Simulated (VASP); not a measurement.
Level of theory: PBE GGA, VASP's PBE PAW potentials (set 64) (plane waves; VASP 6.6.1).

A VASP calculation is set up with these files.

File KPOINTS:
```
K-points
0
G
 14 14 8
```

File POSCAR:
```
Re
1
    1.3584130000    -2.4583340000     0.0000000000
    1.3584130000     2.4583340000     0.0000000000
    0.0000000000     0.0000000000     4.3408590000
Re
2
Direct
  0.3333330000   0.6666670000   0.2500000000
  0.6858190000   0.3524850000   0.7500000000
```

### INCAR
```
# general
SYSTEM  = Re
PREC    = Accurate
ENCUT   = 400
LREAL   = F
LASPH   = T

# electronic loop
EDIFF   = 1E-6
NELM    = 100
ALGO    = Conjugate
LMAXMIX = 6

# smearing
ISMEAR  = 1
SIGMA   = 0.1

# functional
GGA     = PE

# ions
ISIF    = 2

# output
LWAVE   = F
LCHARG  = F
```

POTCAR, in this order: Re (PBE.64 set). Program: vasp_std.

What VASP printed:

OSZICAR:
```
       N       E                     dE             d eps       ncg     rms           ort
DAV:   1     0.186159781408E+02    0.18616E+02   -0.58131E+03  5500   0.151E+03
DAV:   2    -0.219026436694E+02   -0.40519E+02   -0.35073E+02  5500   0.330E+02
DAV:   3    -0.258736211636E+02   -0.39710E+01   -0.33264E+01  5500   0.158E+02
DAV:   4    -0.260873948339E+02   -0.21377E+00   -0.18607E+00  5500   0.179E+01
DAV:   5    -0.260971998190E+02   -0.98050E-02   -0.83957E-02  5500   0.237E+00
SDA:   6    -0.241303037493E+02    0.19669E+01   -0.83957E-02  5500   0.662E+01   0.000E+00
CGA:   7    -0.243055658184E+02   -0.17526E+00   -0.17505E+00  5500   0.925E+00   0.900E-02
CGA:   8    -0.247033153075E+02   -0.39775E+00   -0.40134E+00  5500   0.759E+00  -0.160E-01
CGA:   9    -0.247277056578E+02   -0.24390E-01   -0.24383E-01  5500   0.262E-01  -0.264E-03
CGA:  10    -0.247345757546E+02   -0.68701E-02   -0.68619E-02  5500   0.116E+00   0.122E-03
CGA:  11    -0.247443639058E+02   -0.97882E-02   -0.97985E-02  5500   0.488E-02  -0.788E-04
CGA:  12    -0.247446584508E+02   -0.29455E-03   -0.29487E-03  5500   0.271E-02   0.834E-05
CGA:  13    -0.247461207298E+02   -0.14623E-02   -0.14409E-02  5500   0.416E-02   0.568E-04
CGA:  14    -0.247463435971E+02   -0.22287E-03   -0.22287E-03  5500   0.339E-03   0.142E-06
CGA:  15    -0.247464264116E+02   -0.82814E-04   -0.82706E-04  5500   0.116E-02   0.219E-05
CGA:  16    -0.247466731411E+02   -0.24673E-03   -0.24691E-03  5500   0.585E-03  -0.795E-05
CGA:  17    -0.247467096116E+02   -0.36471E-04   -0.35858E-04  5500   0.776E-04  -0.146E-05
CGA:  18    -0.247467304512E+02   -0.20840E-04   -0.20881E-04  5500   0.236E-03  -0.497E-06
CGA:  19    -0.247467883252E+02   -0.57874E-04   -0.58130E-04  5500   0.104E-03  -0.406E-05
CGA:  20    -0.247467966156E+02   -0.82904E-05   -0.80991E-05  5500   0.183E-04  -0.161E-05
CGA:  21    -0.247468010127E+02   -0.43972E-05   -0.43928E-05  5500   0.392E-04   0.689E-07
CGA:  22    -0.247468133809E+02   -0.12368E-04   -0.12026E-04  5500   0.313E-04   0.301E-05
CGA:  23    -0.247468171020E+02   -0.37212E-05   -0.37230E-05  5500   0.571E-05   0.970E-07
CGA:  24    -0.247468183730E+02   -0.12709E-05   -0.12732E-05  5500   0.752E-05  -0.137E-06
CGA:  25    -0.247468215691E+02   -0.31961E-05   -0.30921E-05  5500   0.130E-04   0.434E-06
CGA:  26    -0.247468239537E+02   -0.23846E-05   -0.23755E-05  5500   0.387E-05  -0.172E-06
CGA:  27    -0.247468245553E+02   -0.60168E-06   -0.60258E-06  5500   0.151E-05  -0.511E-07
   1 F= -.24746825E+02 E0= -.24746522E+02  d E =-.909031E-03
```

### OUTCAR
```
------------------------ aborting loop because EDIFF is reached ----------------------------------------
  FORCE on cell =-STRESS in cart. coord.  units (eV):
  Direction    XX          YY          ZZ          XY          YZ          ZX
  --------------------------------------------------------------------------------------
  Total        2.8746702      0.0085759      4.0152463     -0.2905271      0.0000000      0.0000000
  in kB      158.8620699      0.4739258    221.8933980    -16.0553146      0.0000000      0.0000000
  external PRESSURE =     127.0764646 kB  Pullay stress =       0.0000000 kB
  volume of cell :       28.99
      direct lattice vectors                 reciprocal lattice vectors
     1.358413000 -2.458334000  0.000000000     0.368076572 -0.203389775  0.000000000
     1.358413000  2.458334000  0.000000000     0.368076572  0.203389775  0.000000000
     0.000000000  0.000000000  4.340859000     0.000000000  0.000000000  0.230369150
 POSITION                                       TOTAL-FORCE (eV/Angst)
 -----------------------------------------------------------------------------------
      1.35841      0.81945      1.08521         0.203344     -0.204417      0.000000
      1.41045     -0.81945      3.25564        -0.203344      0.204417     -0.000000
 -----------------------------------------------------------------------------------
    total drift:                               -0.000001      0.000000      0.000000
  FREE ENERGIE OF THE ION-ELECTRON SYSTEM (eV)
  ---------------------------------------------------
  free  energy   TOTEN  =       -24.7468245553 eV

  energy  without entropy=      -24.7459155243  energy(sigma->0) =      -24.74652154
```
(Selected blocks of OUTCAR.)

The crystal is Re in a distorted hcp structure. The cell is strained on purpose, so that it is no longer hexagonal, and was not relaxed at this level; atoms are displaced from their ideal sites. The run is one of a series of settings (ALGO = Conjugate against the base run), some of them coarse on purpose.
